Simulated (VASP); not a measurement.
# CdPbS2 (CuAu-ordered zincblende type (invented)) (P-4m2) in VASP: a series of runs

Runs on CdPbS2 (CuAu-ordered zincblende type (invented)). Level: PBEsol. Tasks: single point, relaxation of the atoms.

All numbers are computed with VASP 6.6.1; they aren't measurements. Logs are shortened: lines on timing, memory, paths and dates and some standing lists are left out, and cuts for length are marked.

### Step 1. The cell of the first run

Symmetry: P-4m2, No. 115, tetragonal system. The conventional cell has a = 4.309 Å, b = 4.309 Å, c = 6.346 Å, α = 90.00°, β = 90.00°, γ = 90.00°. Cd (site symmetry -4m2) has 4 S at 2.55 Å within 3.4 Å. Within 3.7 Å of Pb (site symmetry -4m2) lie 4 S at 2.82 Å. S (site symmetry 2mm) has 2 Cd at 2.55 Å and 2 Pb at 2.82 Å within 3.4 Å.

### Step 2. Single point, PBEsol (strain zz of +0.005, then relaxed in part)

INCAR

```
PREC = Accurate ; ENCUT = 520
EDIFF = 1E-6 ; ISMEAR = 0
SIGMA = 0.01 ; LREAL = F
LASPH = T ; NELM = 80
ALGO = Normal ; ISIF = 2
LWAVE = F ; LCHARG = F
GGA = PS ; NBANDS = 27
```

KPOINTS

```
regular mesh
0
Gamma
  4 4 4
```

POSCAR

```
CdPbS2
1.0
    4.3094752680      0.0000000000      0.0000000000
    0.0000000000      4.3094752680      0.0000000000
    0.0000000000      0.0000000000      6.3461687358
Cd Pb S
1 1 2
Direct
    0.0000000000      0.0000000000      0.0000000000
    0.5000000000      0.5000000000      0.5000000000
    0.0000000000      0.5000000000      0.2137628726
    0.5000000000      0.0000000000      0.7862371274
```

Potentials or basis: VASP PAW PBE potentials, release 64 (Cd, Pb_d, S).

Command:

```
$ cat potpaw_PBE.64/Cd/POTCAR potpaw_PBE.64/Pb_d/POTCAR potpaw_PBE.64/S/POTCAR > POTCAR
$ mpirun -np 1 vasp_std > vasp.out
```

OUTCAR:

```text
PREC = Accurate
   ENCUT = 520
   EDIFF = 1E-6
   ISMEAR = 0
   LREAL = F
   LASPH = T
   NELM = 80
   ISIF = 2
   GGA = PS

 ion  position               nearest neighbor table
   1  0.000  0.000  0.000-   3 2.55   4 2.55   3 2.55   4 2.55
   2  0.500  0.500  0.500-   3 2.82   4 2.82   4 2.82   3 2.82
   3  0.000  0.500  0.214-   1 2.55   1 2.55   2 2.82   2 2.82
   4  0.500  0.000  0.786-   1 2.55   1 2.55   2 2.82   2 2.82

  LATTYP: Found a simple tetragonal cell.
 ALAT       =     4.3094752680
 C/A-ratio  =     1.4726082275

  Lattice vectors:

 A1 = (   4.3094752680,   0.0000000000,   0.0000000000)
 A2 = (   0.0000000000,   4.3094752680,   0.0000000000)
 A3 = (   0.0000000000,   0.0000000000,   6.3461687358)

Analysis of symmetry for initial positions (statically):
=====================================================================
 Subroutine PRICEL returns:
 Original cell was already a primitive cell.

 Routine SETGRP: Setting up the symmetry group for a
 simple tetragonal supercell.

 Subroutine GETGRP returns: Found  8 space group operations
 (whereof  8 operations were pure point group operations)
 out of a pool of 16 trial point group operations.

The static configuration has the point symmetry D_2d.

Analysis of symmetry for dynamics (positions and initial velocities):
=====================================================================
 Subroutine PRICEL returns:
 Original cell was already a primitive cell.

 Routine SETGRP: Setting up the symmetry group for a
 simple tetragonal supercell.

 Subroutine GETGRP returns: Found  8 space group operations
 (whereof  8 operations were pure point group operations)
 out of a pool of 16 trial point group operations.

The dynamic configuration has the point symmetry D_2d.

 Subroutine INISYM returns: Found  8 space group operations
 (whereof  8 operations are pure point group operations),
 and found     1 'primitive' translations

----------------------------------------------------------------------------------------

                                     Primitive cell

  volume of cell :     117.8584

  direct lattice vectors                    reciprocal lattice vectors
     4.309475268  0.000000000  0.000000000     0.232046813  0.000000000  0.000000000
     0.000000000  4.309475268  0.000000000     0.000000000  0.232046813  0.000000000
     0.000000000  0.000000000  6.346168736     0.000000000  0.000000000  0.157575388

  length of vectors
     4.309475268  4.309475268  6.346168736     0.232046813  0.232046813  0.157575388

  position of ions in fractional coordinates (direct lattice)
     0.000000000  0.000000000  0.000000000
     0.500000000  0.500000000  0.500000000
     0.000000000  0.500000000  0.213762873
     0.500000000  0.000000000  0.786237127

  ion indices of the primitive-cell ions
   primitive index   ion index
                 1           1
                 2           2
                 3           3
                 4           4

----------------------------------------------------------------------------------------

 KPOINTS: regular mesh

Automatic generation of k-mesh.
 Grid dimensions read from file:
 generate k-points for:    4    4    4

 Generating k-lattice:

  Cartesian coordinates                     Fractional coordinates (reciprocal lattice)
     0.058011703  0.000000000  0.000000000     0.250000000  0.000000000  0.000000000
     0.000000000  0.058011703  0.000000000     0.000000000  0.250000000  0.000000000
     0.000000000  0.000000000  0.039393847     0.000000000  0.000000000  0.250000000

  Length of vectors
     0.058011703  0.058011703  0.039393847

  Shift w.r.t. Gamma in fractional coordinates (k-lattice)
     0.000000000  0.000000000  0.000000000

 Subroutine IBZKPT returns following result:
 ===========================================

 Found     18 irreducible k-points:

 Following reciprocal coordinates:
            Coordinates               Weight
  0.000000  0.000000  0.000000      1.000000
  0.250000  0.000000  0.000000      4.000000
  0.500000  0.000000  0.000000      2.000000
  0.250000  0.250000  0.000000      4.000000
  0.500000  0.250000  0.000000      4.000000
  0.500000  0.500000  0.000000      1.000000
[... 10 lines left out ...]
  0.500000  0.250000  0.500000      4.000000
  0.500000  0.500000  0.500000      1.000000
   k-points           NKPTS =     18   k-points in BZ     NKDIM =     18   number of bands    NBANDS=     27
   number of dos      NEDOS =    301   number of ions     NIONS =      4
   total plane-waves  NPLWV =  49152
   dimension x,y,z NGX =    32 NGY =   32 NGZ =   48
   dimension x,y,z NGXF=    64 NGYF=   64 NGZF=   96
   ions per type =               1   1   2
   NGX,Y,Z   is equivalent  to a cutoff of  12.34, 12.34, 12.57 a.u.
   NGXF,Y,Z  is equivalent  to a cutoff of  24.69, 24.69, 25.15 a.u.
 SYSTEM =  unknown system
   PREC   = accura    normal or accurate (medium, high low for compatibility)
   ISTART =      0    job   : 0-new  1-cont  2-samecut
   ICHARG =      2    charge: 1-file 2-atom 10-const
   ISPIN  =      1    spin polarized calculation?
   LNONCOLLINEAR =      F non collinear calculations
   LSORBIT =      F    spin-orbit coupling
   LASPH  =      T    aspherical Exc in radial PAW
   ENCUT  =  520.0 eV  38.22 Ry    6.18 a.u.   8.01  8.01 11.80*2*pi/ulx,y,z
   NELM   =     80;   NELMIN=  2; NELMDL= -5     # of ELM steps
   EDIFF  = 0.1E-05   stopping-criterion for ELM
   LREAL  =      F    real-space projection
   EDIFFG = 0.1E-04   stopping-criterion for IOM
   NSW    =      0    number of steps for IOM
   IBRION =     -1    ionic relax: 0-MD 1-quasi-New 2-CG
   NFREE  =      0    steps in history (QN), initial steepest desc. (CG)
   ISIF   =      2    stress and relaxation
   ISYM   =      2    0-nonsym 1-usesym 2-fastsym
   POTIM  = 0.5000    time-step for ionic-motion
   TEBEG  =    0.0;   TEEND  =   0.0 temperature during run
   PSTRESS=    0.0 pullay stress
   NELECT =      38.0000    total number of electrons
   NUPDOWN=      -1.0000    fix difference up-down
   EMIN   =  10.00;   EMAX   =-10.00  energy-range for DOS
   EFERMI =   0.00;   METHOD = LEGACY
   ISMEAR =     0;   SIGMA  =   0.01  broadening in eV -4-tet -1-fermi 0-gaus
   EFERMI_NEDOS =   21; number of points for ismear=-14 and -15
   IALGO  =     38    algorithm
   IMIX   =      4    mixing-type and parameters
     AMIX     =   0.40;   BMIX     =  1.00
     AMIX_MAG =   1.60;   BMIX_MAG =  1.00
  volume/ion in A,a.u.               =      29.46       198.84
  Fermi-wavevector in a.u.,A,eV,Ry     =   1.122576  2.121362 17.145759  1.260178
  Thomas-Fermi vector in A             =   2.259237
   LORBIT       =      0    0 simple, 1 ext, 2 COOP (PROOUT), +10 PAW based schemes
   GGA     = PS    functional components
   LHFCALC =     F    Hartree Fock is set to
   AEXX    =    0.0000 exact exchange contribution
   IVDW    =     0    specifies the selected vdW correction
   LEPSILON=     F    determine dielectric tensor
   LRPA    =     F    only Hartree local field effects (RPA)
 non-spin polarized calculation
 Gauss-broadening in eV      SIGMA  =   0.01
  energy-cutoff  :      520.00
  volume of cell :      117.86
 maximum number of plane-waves:      3240
   NGX = 17   NGY = 17   NGZ = 23

 number of electron      37.9999997 magnetization

 Free energy of the ion-electron system (eV)
  ---------------------------------------------------
  ext. energy  EPLUGINS =         0.00000000
  ---------------------------------------------------
  free energy    TOTEN  =       -15.58421413 eV

  energy without entropy =      -15.58421413  energy(sigma->0) =      -15.58421413

 E-fermi :   2.7958     XC(G=0):  -8.8077

 val. band max:        2.6883530191   @ k =   0.5000   0.5000   0.5000
 cond. band min:       3.7313415362   @ k =   0.5000   0.0000   0.5000
 fundamental gap:      1.0429885172
 Fermi energy:         2.7958199770

 k-point     1 :       0.0000    0.0000    0.0000
  band No.  band energies     occupation
      1     -13.9910      2.00000
      2     -13.8970      2.00000
      3     -13.8802      2.00000
      4     -13.8802      2.00000
      5     -13.8492      2.00000
      6     -10.2560      2.00000
[... 19 lines left out ...]
     26      10.0605      0.00000
     27      10.8367      0.00000

 k-point     2 :       0.2500    0.0000    0.0000
  band No.  band energies     occupation
      1     -13.9724      2.00000
      2     -13.9032      2.00000
      3     -13.9023      2.00000
      4     -13.8794      2.00000
      5     -13.8433      2.00000
      6     -10.0449      2.00000
[... 19 lines left out ...]
     26       9.4524      0.00000
     27       9.7795      0.00000

 k-point     3 :       0.5000    0.0000    0.0000
  band No.  band energies     occupation
      1     -13.9486      2.00000
      2     -13.9321      2.00000
      3     -13.9076      2.00000
      4     -13.8786      2.00000
      5     -13.8362      2.00000
      6      -9.7370      2.00000
[... 19 lines left out ...]
     26       9.0163      0.00000
     27      10.8891      0.00000

 k-point     4 :       0.2500    0.2500    0.0000
  band No.  band energies     occupation
      1     -13.9544      2.00000
      2     -13.9081      2.00000
      3     -13.9055      2.00000
      4     -13.8961      2.00000
      5     -13.8385      2.00000
      6      -9.8493      2.00000
[... 19 lines left out ...]
     26       8.9320      0.00000
     27       9.3900      0.00000

 k-point     5 :       0.5000    0.2500    0.0000
  band No.  band energies     occupation
      1     -13.9313      2.00000
      2     -13.9308      2.00000
      3     -13.9138      2.00000
      4     -13.8957      2.00000
      5     -13.8325      2.00000
      6      -9.5685      2.00000
[... 19 lines left out ...]
     26       9.3880      0.00000
     27      10.2607      0.00000

 k-point     6 :       0.5000    0.5000    0.0000
  band No.  band energies     occupation
      1     -13.9296      2.00000
      2     -13.9296      2.00000
      3     -13.9200      2.00000
      4     -13.8976      2.00000
      5     -13.8281      2.00000
      6      -9.3793      2.00000
[... 264 lines left out ...]
      1     -13.9486      2.00000
      2     -13.9335      2.00000
      3     -13.9076      2.00000
      4     -13.8787      2.00000
      5     -13.8356      2.00000
      6      -9.7286      2.00000
[... 19 lines left out ...]
     26       8.8683      0.00000
     27      10.4026      0.00000

 k-point    16 :       0.2500    0.2500    0.5000
  band No.  band energies     occupation
      1     -13.9550      2.00000
      2     -13.9081      2.00000
      3     -13.9056      2.00000
      4     -13.8967      2.00000
      5     -13.8379      2.00000
      6      -9.7009      2.00000
[... 19 lines left out ...]
     26       8.4812      0.00000
     27      10.7328      0.00000

 k-point    17 :       0.5000    0.2500    0.5000
  band No.  band energies     occupation
      1     -13.9318      2.00000
      2     -13.9315      2.00000
      3     -13.9138      2.00000
      4     -13.8959      2.00000
      5     -13.8320      2.00000
      6      -9.5625      2.00000
[... 19 lines left out ...]
     26       9.1789      0.00000
     27      10.0779      0.00000

 k-point    18 :       0.5000    0.5000    0.5000
  band No.  band energies     occupation
      1     -13.9302      2.00000
      2     -13.9302      2.00000
      3     -13.9200      2.00000
      4     -13.8977      2.00000
      5     -13.8276      2.00000
      6      -9.3769      2.00000
[... 19 lines left out ...]
     26       8.2915      0.00000
     27      10.4378      0.00000

------------------------ aborting loop because EDIFF is reached ----------------------------------------

  FORCE on cell =-STRESS in cart. coord.  units (eV):
  Direction    XX          YY          ZZ          XY          YZ          ZX
  --------------------------------------------------------------------------------------
  -------------------------------------------------------------------------------------
  Total        0.0963816      0.0963816     -0.0342313      0.0000000     -0.0000000      0.0000000
  in kB        1.3102208      1.3102208     -0.4653430      0.0000000     -0.0000000      0.0000000
  external PRESSURE =       0.7183662 kB  Pullay stress =       0.0000000 kB

 VOLUME and BASIS-vectors are now :
 -----------------------------------------------------------------------------
  energy-cutoff  :      520.00
  volume of cell :      117.86
      direct lattice vectors                 reciprocal lattice vectors
     4.309475268  0.000000000  0.000000000     0.232046813  0.000000000  0.000000000
     0.000000000  4.309475268  0.000000000     0.000000000  0.232046813  0.000000000
     0.000000000  0.000000000  6.346168736     0.000000000  0.000000000  0.157575388

 POSITION                                       TOTAL-FORCE (eV/Angst)
 -----------------------------------------------------------------------------------
      0.00000      0.00000      0.00000        -0.000000     -0.000000      0.000000
      2.15474      2.15474      3.17308         0.000000      0.000000      0.000000
      0.00000      2.15474      1.35658         0.000000     -0.000000      0.033635
      2.15474      0.00000      4.98959        -0.000000     -0.000000     -0.033635
 -----------------------------------------------------------------------------------
    total drift:                                0.000000      0.000000     -0.000000

  FREE ENERGIE OF THE ION-ELECTRON SYSTEM (eV)
  ---------------------------------------------------
  free  energy   TOTEN  =       -15.5842141251 eV

  energy  without entropy=      -15.5842141251  energy(sigma->0) =      -15.58421413
```

It took 26 s on 1 thread of AMD EPYC 9R45 (Zen 5), shared host; peak memory 0.21 GiB.

Results:

```yaml
Free_energy: -15.5842 eV
Pressure: 0.1 GPa
Largest_force: 0.034 eV/Å
Band_gap_on_the_k_mesh: 1.04 eV, indirect (least direct gap 1.31 eV)
```

Forces in eV/Å, atoms in the order of the input:
```
Cd   0.000  0.000  0.000
Pb   0.000  0.000  0.000
S    0.000  0.000  0.034
S    0.000  0.000 -0.034
```

Levels at points of the mesh, in eV from the valence-band top:
```tsv
k point	band 17	band 18	band 19	band 20	band 21	band 22
(0.00, 0.00, 0.00)	-1.52	-1.20	-1.20	1.67	2.01	3.22
(0.50, 0.00, 0.00)	-1.94	-1.77	-0.27	2.58	2.96	3.07
(0.50, 0.50, 0.00)	-3.00	-2.59	-0.72	1.17	1.17	3.33
(0.00, 0.00, 0.50)	-1.89	-1.89	-0.14	1.17	2.89	3.00
(0.50, 0.00, 0.50)	-1.83	-1.76	-1.67	1.04	3.44	3.72
(0.50, 0.50, 0.50)	-3.28	-2.85	0.00	2.52	2.52	4.48
```

Caveat: the cell differs from its parent crystal (strain zz of +0.005, then relaxed in part); the PAW data sets were made with another functional, which shifts forces and pressure a little; spin-orbit coupling is left out, which moves the levels of the heavy elements. A k mesh can miss the band edges.

### Step 3. Relaxation of the atoms, PBEsol (strain zz of +0.005)

INCAR

```
ALGO     = Normal         # electronic algorithm
EDIFF    = 1E-6           # SCF threshold, eV
EDIFFG   = -0.002         # ionic threshold
ENCUT    = 520            # plane-wave cutoff, eV
GGA      = PS             # functional
IBRION   = 2              # ionic algorithm
ISIF     = 2              # what is computed and relaxed
ISMEAR   = 0              # smearing method
LASPH    = True           # aspherical terms in the spheres
LCHARG   = False          # write CHGCAR
LREAL    = False          # projectors in reciprocal space
LWAVE    = False          # write WAVECAR
NELM     = 80             # most SCF steps
NSW      = 50             # ionic steps
PREC     = Accurate       # precision mode
SIGMA    = 0.01           # smearing width, eV
```

KPOINTS

```
k-points
0
Gamma
  4 4 4
```

POSCAR: that of step 2 with these lines changed.

```diff
@@ -10,3 +10,3 @@
     0.5000000000      0.5000000000      0.5000000000
-    0.0000000000      0.5000000000      0.2137628726
-    0.5000000000      0.0000000000      0.7862371274
+    0.0000000000      0.5000000000      0.2135287070
+    0.5000000000      0.0000000000      0.7864712930
```

Potentials or basis: VASP PAW PBE potentials, release 64 (Cd, Pb_d, S).

Command:

```
$ cat potpaw_PBE.64/Cd/POTCAR potpaw_PBE.64/Pb_d/POTCAR potpaw_PBE.64/S/POTCAR > POTCAR
$ mpirun -np 1 vasp_std > vasp.out
```

Run time: 45 s. Hardware: 1 thread of AMD EPYC 9R45 (Zen 5), shared host; peak memory 0.21 GiB.

The run converged. Its results:

| Quantity | Value |
| --- | --- |
| Free energy | -15.5844 eV |
| Energy gained by relaxing | 0.1 meV/atom |
| Ionic steps | 3 |
| Pressure after relaxing | 0.1 GPa |
| Band gap on the k mesh | 1.03 eV, indirect (least direct gap 1.31 eV) |

Stress tensor (GPa, compression positive):
```
 0.13  0.00  0.00
 0.00  0.13  0.00
 0.00  0.00 -0.02
```

The path:
| step | energy change (eV) | largest force (eV/Å) | pressure (GPa) |
| --- | --- | --- | --- |
| 1 | 0.0000 | 0.0454 | 0.07 |
| 2 | -0.0002 | 0.0276 | 0.08 |
| 3 | -0.0003 | 0.0012 | 0.08 |

Final structure:
```xyz
4
Lattice="4.3095 0.0000 0.0000 0.0000 4.3095 0.0000 0.0000 0.0000 6.3462" Properties=species:S:1:pos:R:3 pbc="T T T"
Cd    0.0000    0.0000    0.0000
Pb    2.1547    2.1547    3.1731
S     0.0000    2.1547    1.3607
S     2.1547    0.0000    4.9855
```

Levels at points of the mesh, in eV from the valence-band top:
```csv
k point,band 15,band 16,band 17,band 18,band 19,band 20,band 21,band 22,band 23
"(0.00, 0.00, 0.00)",-2.79,-2.35,-1.53,-1.22,-1.22,1.65,2.00,3.22,3.22
"(0.50, 0.00, 0.00)",-3.55,-2.97,-1.95,-1.78,-0.28,2.57,2.95,3.06,3.70
"(0.50, 0.50, 0.00)",-3.11,-3.01,-3.01,-2.60,-0.71,1.17,1.17,3.30,5.60
"(0.00, 0.00, 0.50)",-2.31,-2.31,-1.91,-1.91,-0.15,1.16,2.88,2.99,3.82
"(0.50, 0.00, 0.50)",-2.34,-1.94,-1.84,-1.76,-1.67,1.03,3.44,3.72,3.88
"(0.50, 0.50, 0.50)",-3.42,-3.29,-3.29,-2.86,0.00,2.52,2.52,4.45,4.76
```

Caveat: the cell differs from its parent crystal (strain zz of +0.005); the PAW data sets were made with another functional, which shifts forces and pressure a little; spin-orbit coupling is left out, which moves the levels of the heavy elements.
